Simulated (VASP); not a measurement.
# MgSnSe2 (CuAu-ordered zincblende type (invented)) (P-4m2) in VASP: single point with PBE

Aim: the single point of MgSnSe2 (CuAu-ordered zincblende type (invented)) with PBE.

Everything below comes from runs of VASP 6.6.1. Logs are shortened: lines on timing, memory, paths and dates and some standing lists are left out, and cuts for length are marked.

**1. The cell of the first run**

It takes space group P-4m2 (No. 115, tetragonal). The conventional cell has a = 4.455 Å, b = 4.455 Å, c = 6.575 Å, α = 90.00°, β = 90.00°, γ = 90.00°. Mg (site symmetry -4m2) has 4 Se at 2.63 Å within 3.5 Å. Sn (site symmetry -4m2) has 4 Se at 2.92 Å within 3.9 Å. Se (site symmetry 2mm) has 2 Mg at 2.63 Å and 2 Sn at 2.92 Å within 3.5 Å.

**2. Single point, PBE**

Contents of INCAR:

```
PREC = Accurate
ENCUT = 520
EDIFF = 1E-6
ISMEAR = 0
SIGMA = 0.01
LREAL = False
LASPH = True
NELM = 100
ALGO = Normal
ISIF = 2
LWAVE = False
LCHARG = False
GGA = PE
NBANDS = 22
```

Contents of KPOINTS:

```
regular mesh
0
Gamma
  8 8 6
```

Contents of POSCAR:

```
MgSnSe2
1.0
    4.4553851103      0.0000000000      0.0000000000
    0.0000000000      4.4553851103      0.0000000000
    0.0000000000      0.0000000000      6.5745408746
Mg Sn Se
1 1 2
Direct
    0.0000000000      0.0000000000      0.0000000000
    0.5000000000      0.5000000000      0.5000000000
    0.0000000000      0.5000000000      0.2120368275
    0.5000000000      0.0000000000      0.7879631725
```

Potentials or basis: VASP PAW PBE potentials, release 64 (Mg, Sn_d, Se).

Launch:

```console
$ cat potpaw_PBE.64/Mg/POTCAR potpaw_PBE.64/Sn_d/POTCAR potpaw_PBE.64/Se/POTCAR > POTCAR
$ mpirun -np 1 vasp_std > vasp.out
```

OUTCAR:

```text
PREC = Accurate
   ENCUT = 520
   EDIFF = 1E-6
   ISMEAR = 0
   LREAL = False
   LASPH = True
   NELM = 100
   ISIF = 2
   GGA = PE

 ion  position               nearest neighbor table
   1  0.000  0.000  0.000-   3 2.63   4 2.63   3 2.63   4 2.63
   2  0.500  0.500  0.500-   3 2.92   4 2.92   4 2.92   3 2.92
   3  0.000  0.500  0.212-   1 2.63   1 2.63   2 2.92   2 2.92
   4  0.500  0.000  0.788-   1 2.63   1 2.63   2 2.92   2 2.92

  LATTYP: Found a simple tetragonal cell.
 ALAT       =     4.4553851103
 C/A-ratio  =     1.4756391898

  Lattice vectors:

 A1 = (   4.4553851103,   0.0000000000,   0.0000000000)
 A2 = (   0.0000000000,   4.4553851103,   0.0000000000)
 A3 = (   0.0000000000,   0.0000000000,   6.5745408746)

Analysis of symmetry for initial positions (statically):
=====================================================================
 Subroutine PRICEL returns:
 Original cell was already a primitive cell.

 Routine SETGRP: Setting up the symmetry group for a
 simple tetragonal supercell.

 Subroutine GETGRP returns: Found  8 space group operations
 (whereof  8 operations were pure point group operations)
 out of a pool of 16 trial point group operations.

The static configuration has the point symmetry D_2d.

Analysis of symmetry for dynamics (positions and initial velocities):
=====================================================================
 Subroutine PRICEL returns:
 Original cell was already a primitive cell.

 Routine SETGRP: Setting up the symmetry group for a
 simple tetragonal supercell.

 Subroutine GETGRP returns: Found  8 space group operations
 (whereof  8 operations were pure point group operations)
 out of a pool of 16 trial point group operations.

The dynamic configuration has the point symmetry D_2d.

 Subroutine INISYM returns: Found  8 space group operations
 (whereof  8 operations are pure point group operations),
 and found     1 'primitive' translations

----------------------------------------------------------------------------------------

                                     Primitive cell

  volume of cell :     130.5076

[... 87 lines left out ...]
   LNONCOLLINEAR =      F non collinear calculations
   LSORBIT =      F    spin-orbit coupling
   LASPH  =      T    aspherical Exc in radial PAW
   ENCUT  =  520.0 eV  38.22 Ry    6.18 a.u.   8.28  8.28 12.22*2*pi/ulx,y,z
   NELM   =    100;   NELMIN=  2; NELMDL= -5     # of ELM steps
   EDIFF  = 0.1E-05   stopping-criterion for ELM
   LREAL  =      F    real-space projection
   EDIFFG = 0.1E-04   stopping-criterion for IOM
   NSW    =      0    number of steps for IOM
   IBRION =     -1    ionic relax: 0-MD 1-quasi-New 2-CG
   NFREE  =      0    steps in history (QN), initial steepest desc. (CG)
   ISIF   =      2    stress and relaxation
   ISYM   =      2    0-nonsym 1-usesym 2-fastsym
   POTIM  = 0.5000    time-step for ionic-motion
   TEBEG  =    0.0;   TEEND  =   0.0 temperature during run
   PSTRESS=    0.0 pullay stress
   NELECT =      28.0000    total number of electrons
   NUPDOWN=      -1.0000    fix difference up-down
   EMIN   =  10.00;   EMAX   =-10.00  energy-range for DOS
   EFERMI =   0.00;   METHOD = LEGACY
   ISMEAR =     0;   SIGMA  =   0.01  broadening in eV -4-tet -1-fermi 0-gaus
   EFERMI_NEDOS =   21; number of points for ismear=-14 and -15
   IALGO  =     38    algorithm
   IMIX   =      4    mixing-type and parameters
     AMIX     =   0.40;   BMIX     =  1.00
     AMIX_MAG =   1.60;   BMIX_MAG =  1.00
  volume/ion in A,a.u.               =      32.63       220.18
  Fermi-wavevector in a.u.,A,eV,Ry     =   0.980051  1.852029 13.068407  0.960501
  Thomas-Fermi vector in A             =   2.110952
   LORBIT       =      0    0 simple, 1 ext, 2 COOP (PROOUT), +10 PAW based schemes
   GGA     = PE    functional components
   LHFCALC =     F    Hartree Fock is set to
   AEXX    =    0.0000 exact exchange contribution
   IVDW    =     0    specifies the selected vdW correction
   LEPSILON=     F    determine dielectric tensor
   LRPA    =     F    only Hartree local field effects (RPA)
 non-spin polarized calculation
 Gauss-broadening in eV      SIGMA  =   0.01
  energy-cutoff  :      520.00
  volume of cell :      130.51
 maximum number of plane-waves:      3544
 NGX is ok and might be reduce to    36
   NGX = 17   NGY = 17   NGZ = 25

 number of electron      27.9999995 magnetization

 Free energy of the ion-electron system (eV)
  ---------------------------------------------------
  ext. energy  EPLUGINS =         0.00000000
  ---------------------------------------------------
  free energy    TOTEN  =       -15.05563062 eV

  energy without entropy =      -15.05563062  energy(sigma->0) =      -15.05563062

 E-fermi :   2.7976     XC(G=0):  -7.9468

 val. band max:        2.7298992436   @ k =   0.5000   0.5000   0.5000
 cond. band min:       3.2271161099   @ k =   0.5000   0.5000   0.0000
 fundamental gap:      0.4972168663
 Fermi energy:         2.7975668876

 k-point     1 :       0.0000    0.0000    0.0000
  band No.  band energies     occupation
      1     -19.1103      2.00000
      2     -19.0933      2.00000
      3     -19.0699      2.00000
      4     -19.0699      2.00000
      5     -19.0546      2.00000
      6     -10.4917      2.00000
[... 589 lines left out ...]
     21       8.1496      0.00000
     22       9.6246      0.00000

 [... further k-points ...]

------------------------ aborting loop because EDIFF is reached ----------------------------------------

  FORCE on cell =-STRESS in cart. coord.  units (eV):
  Direction    XX          YY          ZZ          XY          YZ          ZX
  --------------------------------------------------------------------------------------
  -------------------------------------------------------------------------------------
  Total       -0.0257081     -0.0257081     -0.0168297      0.0000000      0.0000000      0.0000000
  in kB       -0.3156055     -0.3156055     -0.2066096      0.0000000      0.0000000      0.0000000
  external PRESSURE =      -0.2792736 kB  Pullay stress =       0.0000000 kB

 VOLUME and BASIS-vectors are now :
 -----------------------------------------------------------------------------
  energy-cutoff  :      520.00
  volume of cell :      130.51
      direct lattice vectors                 reciprocal lattice vectors
     4.455385110  0.000000000  0.000000000     0.224447489  0.000000000  0.000000000
     0.000000000  4.455385110  0.000000000     0.000000000  0.224447489  0.000000000
     0.000000000  0.000000000  6.574540875     0.000000000  0.000000000  0.152101876

 POSITION                                       TOTAL-FORCE (eV/Angst)
 -----------------------------------------------------------------------------------
      0.00000      0.00000      0.00000         0.000000      0.000000      0.000000
      2.22769      2.22769      3.28727        -0.000000     -0.000000      0.000000
      0.00000      2.22769      1.39404         0.000000     -0.000000     -0.009386
      2.22769      0.00000      5.18050         0.000000     -0.000000      0.009386
 -----------------------------------------------------------------------------------
    total drift:                                0.000000      0.000000      0.000000

  FREE ENERGIE OF THE ION-ELECTRON SYSTEM (eV)
  ---------------------------------------------------
  free  energy   TOTEN  =       -15.0556306193 eV

  energy  without entropy=      -15.0556306193  energy(sigma->0) =      -15.05563062
```

OSZICAR:

```text
N       E                     dE             d eps       ncg     rms          rms(c)
DAV:   1     0.200745033210E+03    0.20075E+03   -0.12374E+04  2646   0.124E+03
DAV:   2     0.106917240558E+02   -0.19005E+03   -0.17988E+03  2758   0.307E+02
DAV:   3    -0.148679369318E+02   -0.25560E+02   -0.24951E+02  3330   0.106E+02
DAV:   4    -0.158434835415E+02   -0.97555E+00   -0.97360E+00  3078   0.229E+01
DAV:   5    -0.158656366471E+02   -0.22153E-01   -0.22148E-01  3498   0.375E+00    0.439E+00
DAV:   6    -0.150808768778E+02    0.78476E+00   -0.16841E+00  3132   0.556E+00    0.256E+00
DAV:   7    -0.150481478280E+02    0.32729E-01   -0.39761E-01  3226   0.234E+00    0.144E+00
DAV:   8    -0.150540994842E+02   -0.59517E-02   -0.39821E-02  3092   0.144E+00    0.266E-01
DAV:   9    -0.150544920862E+02   -0.39260E-03   -0.84181E-03  3264   0.552E-01    0.111E-01
DAV:  10    -0.150552748745E+02   -0.78279E-03   -0.10944E-03  2948   0.180E-01    0.620E-02
DAV:  11    -0.150556148129E+02   -0.33994E-03   -0.42157E-04  3032   0.942E-02    0.116E-02
DAV:  12    -0.150556238356E+02   -0.90227E-05   -0.26263E-05  3258   0.373E-02    0.603E-03
DAV:  13    -0.150556304494E+02   -0.66138E-05   -0.12901E-05  2976   0.212E-02    0.581E-03
DAV:  14    -0.150556306193E+02   -0.16993E-06   -0.47567E-07  2668   0.608E-03
   1 F= -.15055631E+02 E0= -.15055631E+02  d E =-.191047E-24
```

stdout:

```text
POSCAR found type information on POSCAR MgSnSe
 POSCAR found :  3 types and       4 ions
 scaLAPACK will be used
 LDA part: xc-table for (Slater+PW92), standard interpolation
 POSCAR, INCAR and KPOINTS ok, starting setup
 FFT: planning ... GRIDC
 FFT: planning ... GRID_SOFT
 FFT: planning ... GRID
 WAVECAR not read
 entering main loop
```

Run time: 2 min. Hardware: 1 thread of Intel Xeon Platinum 8488C (Sapphire Rapids), shared host; peak memory 0.37 GiB.

Results:

- Free energy: -15.0556 eV
- Pressure: 0.0 GPa
- Largest force: 0.009 eV/Å
- Band gap on the k mesh: 0.50 eV, indirect (least direct gap 1.06 eV)

Forces on the atoms (eV/Å):
```
Mg   0.000  0.000  0.000
Sn   0.000  0.000  0.000
Se   0.000  0.000 -0.009
Se   0.000  0.000  0.009
```

Caveat: spin-orbit coupling is left out, which moves the levels of the heavy elements.
